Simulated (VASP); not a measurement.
Output of a VASP run:

### OUTCAR
```
 ion  position               nearest neighbor table
   1  0.000  0.000  0.000-   2 2.28   2 2.30   2 2.30   2 2.34   2 2.34   2 2.47
   2  0.480  0.520  0.520-   1 2.28   1 2.30   1 2.30   1 2.34   1 2.34   1 2.47
  LATTYP: Found a face centered orthorhombic cell.
 ALAT       =     4.5975820000
 B/A-ratio  =     1.0165852398
 C/A-ratio  =     1.0321012219
 Subroutine PRICEL returns:
 Original cell was already a primitive cell.
 Subroutine GETGRP returns: Found  4 space group operations
The static configuration has the point symmetry C_2v.
The dynamic configuration has the point symmetry C_2v.
 Subroutine INISYM returns: Found  4 space group operations
 Subroutine IBZKPT returns following result:
 Found    280 irreducible k-points:

 Following reciprocal coordinates:
            Coordinates               Weight
  0.000000  0.000000  0.000000      1.000000
  0.083333 -0.000000 -0.000000      8.000000
  0.166667  0.000000 -0.000000      8.000000
  0.250000  0.000000  0.000000      8.000000
  0.333333 -0.000000 -0.000000      8.000000
  0.416667 -0.000000  0.000000      8.000000
  0.500000  0.000000  0.000000      4.000000
  0.083333  0.083333  0.000000      2.000000
  0.166667  0.083333  0.000000      8.000000
  0.250000  0.083333  0.000000      8.000000
  0.333333  0.083333 -0.000000      8.000000
  0.416667  0.083333  0.000000      8.000000
  0.500000  0.083333  0.000000      8.000000
 -0.416667  0.083333 -0.000000      8.000000
 -0.333333  0.083333  0.000000      8.000000
 -0.250000  0.083333  0.000000      8.000000
 -0.166667  0.083333  0.000000      8.000000
 -0.083333  0.083333  0.000000      4.000000
  0.166667  0.166667  0.000000      2.000000
  0.250000  0.166667 -0.000000      8.000000
  0.333333  0.166667 -0.000000      8.000000
  0.416667  0.166667  0.000000      8.000000
  0.500000  0.166667 -0.000000      8.000000
 -0.416667  0.166667  0.000000      8.000000
 -0.333333  0.166667  0.000000      8.000000
 -0.250000  0.166667  0.000000      8.000000
 -0.166667  0.166667  0.000000      4.000000
  0.250000  0.250000  0.000000      2.000000
  0.333333  0.250000 -0.000000      8.000000
  0.416667  0.250000  0.000000      8.000000
  0.500000  0.250000  0.000000      8.000000
 -0.416667  0.250000  0.000000      8.000000
 -0.333333  0.250000  0.000000      8.000000
 -0.250000  0.250000  0.000000      4.000000
  0.333333  0.333333  0.000000      2.000000
  0.416667  0.333333  0.000000      8.000000
  0.500000  0.333333  0.000000      8.000000
 -0.416667  0.333333  0.000000      8.000000
 -0.333333  0.333333  0.000000      4.000000
  0.416667  0.416667  0.000000      2.000000
   k-points           NKPTS =    280   k-points in BZ     NKDIM =    280   number of bands    NBANDS=     12
   number of dos      NEDOS =    301   number of ions     NIONS =      2
   total plane-waves  NPLWV =  18816
   dimension x,y,z NGX =    24 NGY =   28 NGZ =   28
   dimension x,y,z NGXF=    48 NGYF=   56 NGZF=   56
   ions per type =               1   1
   PREC   = accura    normal or accurate (medium, high low for compatibility)
   ISTART =      0    job   : 0-new  1-cont  2-samecut
   ICHARG =      2    charge: 1-file 2-atom 10-const
   ISPIN  =      1    spin polarized calculation?
   LNONCOLLINEAR =      F non collinear calculations
   LSORBIT =      F    spin-orbit coupling
   INIWAV =      1    electr: 0-lowe 1-rand  2-diag
   ENCUT  =  520.0 eV  38.22 Ry    6.18 a.u.   6.10  6.19  6.14*2*pi/ulx,y,z
   NELM   =    100;   NELMIN=  2; NELMDL= -5     # of ELM steps
   EDIFF  = 0.1E-05   stopping-criterion for ELM
   LREAL  =      F    real-space projection
   NLSPLINE    = F    spline interpolate recip. space projectors
   LMAXMIX     =    4 max onsite mixed and CHGCAR
   VOSKOWN=      0    Vosko Wilk Nusair interpolation
   EDIFFG = 0.1E-04   stopping-criterion for IOM
   NSW    =      0    number of steps for IOM
...
```

**OSZICAR**
```
       N       E                     dE             d eps       ncg     rms          rms(c)
DAV:   1     0.111347348571E+03    0.11135E+03   -0.90087E+03  6728   0.135E+03
DAV:   2    -0.168404445601E+02   -0.12819E+03   -0.12073E+03  7824   0.336E+02
DAV:   3    -0.226462820970E+02   -0.58058E+01   -0.56674E+01  9776   0.640E+01
DAV:   4    -0.228727539533E+02   -0.22647E+00   -0.22633E+00  8820   0.120E+01
DAV:   5    -0.228781249494E+02   -0.53710E-02   -0.53705E-02  9608   0.160E+00    0.222E+01
DAV:   6    -0.195287551431E+02    0.33494E+01   -0.16205E+01  7596   0.285E+01    0.848E+00
DAV:   7    -0.194176235807E+02    0.11113E+00   -0.71543E-01  8140   0.689E+00    0.618E+00
DAV:   8    -0.194124089213E+02    0.52147E-02   -0.13121E-01  7432   0.344E+00    0.146E+00
DAV:   9    -0.194080810228E+02    0.43279E-02   -0.29784E-02  8440   0.115E+00    0.447E-01
DAV:  10    -0.194084154029E+02   -0.33438E-03   -0.19598E-03  7780   0.571E-01    0.340E-01
DAV:  11    -0.194082531917E+02    0.16221E-03   -0.60881E-04  7664   0.200E-01    0.169E-02
DAV:  12    -0.194082513922E+02    0.17995E-05   -0.10406E-05  9768   0.360E-02    0.103E-02
DAV:  13    -0.194082510357E+02    0.35646E-06   -0.26063E-07  4560   0.536E-03
   1 F= -.19408251E+02 E0= -.19408281E+02  d E =0.913776E-04
```

OUTCAR:
```
------------------------ aborting loop because EDIFF is reached ----------------------------------------
  FORCE on cell =-STRESS in cart. coord.  units (eV):
  Direction    XX          YY          ZZ          XY          YZ          ZX
  --------------------------------------------------------------------------------------
  Total        0.3360042      1.9463315      0.8973910      0.0000000      0.0000000      0.0000000
  in kB       21.1183861    122.3299653     56.4024193      0.0000000      0.0000000      0.0000000
  external PRESSURE =      66.6169235 kB  Pullay stress =       0.0000000 kB
  volume of cell :       25.49
      direct lattice vectors                 reciprocal lattice vectors
     0.000000000  2.298791000  2.336917000    -0.210740606  0.217505637  0.213957107
     2.372585000  0.000000000  2.336917000     0.210740606 -0.217505637  0.213957107
     2.372585000  2.298791000  0.000000000     0.210740606  0.217505637 -0.213957107
 POSITION                                       TOTAL-FORCE (eV/Angst)
 -----------------------------------------------------------------------------------
      0.00000      0.00000      0.00000         0.534849      0.000000      0.000000
      2.46611      2.29879      2.33692        -0.534849      0.000000      0.000000
 -----------------------------------------------------------------------------------
    total drift:                               -0.000026      0.000000     -0.000001
  FREE ENERGIE OF THE ION-ELECTRON SYSTEM (eV)
  ---------------------------------------------------
  free  energy   TOTEN  =       -19.4082510357 eV

  energy  without entropy=      -19.4083424133  energy(sigma->0) =      -19.40828149
```
(Selected blocks of OUTCAR.)

### POSCAR
```
ZrC
1
    0.0000000000     2.2987910000     2.3369170000
    2.3725850000     0.0000000000     2.3369170000
    2.3725850000     2.2987910000     0.0000000000
Zr C
1 1
Direct
  0.0000000000   0.0000000000   0.0000000000
  0.4802910000   0.5197090000   0.5197090000
```

**Question.** Write an INCAR and KPOINTS that could have produced this output.

**Answer.** One answer among several that fit: the input of the run itself, PBE GGA, plane waves, VASP's PBE PAW potentials (set 64).

KPOINTS:
```
Automatic mesh
0
Gamma
  12 12 12
0 0 0
```

**INCAR**
```
SYSTEM = ZrC
PREC = Accurate
ENCUT = 520
EDIFF = 1E-6
NELM = 100
ALGO = Normal
LREAL = .FALSE.
LASPH = .TRUE.
ISMEAR = 1
SIGMA = 0.1
GGA = PE
LMAXMIX = 4
LWAVE = .FALSE.
LCHARG = .FALSE.
ISIF = 2
```

POTCAR, in this order: Zr_sv C (PBE.64 set). Program: vasp_std.

The compound is ZrC in the rock salt structure. The cell was not relaxed at this level, atoms are displaced from their ideal sites.
